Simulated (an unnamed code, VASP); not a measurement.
# Two plane-wave programs on NbSeS

```xyz
3
Lattice="3.3774 0.0000 0.0000 -1.6887 2.9249 0.0000 0.0000 0.0000 32.0000" Properties=species:S:1:pos:R:3 pbc="T T T"
Nb    0.0000    0.0000   16.0757
S     0.0000    1.9499   17.5835
Se    0.0000    1.9499   14.3408
```

The cell was built by a generator and needn't be a form met in nature.

Alike in both runs: functional PBE; dispersion D3(BJ); k mesh 15 × 15 × 1; occupations gaussian, width 0.1 eV; no spin polarisation.

The unnamed code relaxed the structure, and its values are those at the end. VASP's run is a single point on that final structure, the one shown.

|  | VASP | unnamed code |
| --- | --- | --- |
| version | VASP 6.6.1 | unnamed code |
| potentials or method | VASP PAW PBE potentials, release 64 (Nb_sv, S, Se) | scalar-relativistic, plane waves, PAW |
| plane-wave cutoff (eV) | 520 | 420 |
| valence electrons in the cell | 25 | 35 |

```tsv
	VASP	unnamed code	unnamed code less VASP
gap on the k mesh at the Fermi level (eV)	none	none	-
rms of the force components (eV/Å)	0.011	0.000	-0.0110
work function, face that differs most (eV)	5.82	5.84	+0.015
```

A gap of «none» marks a metal or a gap that the smearing closes. The two sets of potentials don't hold the same shells in valence.
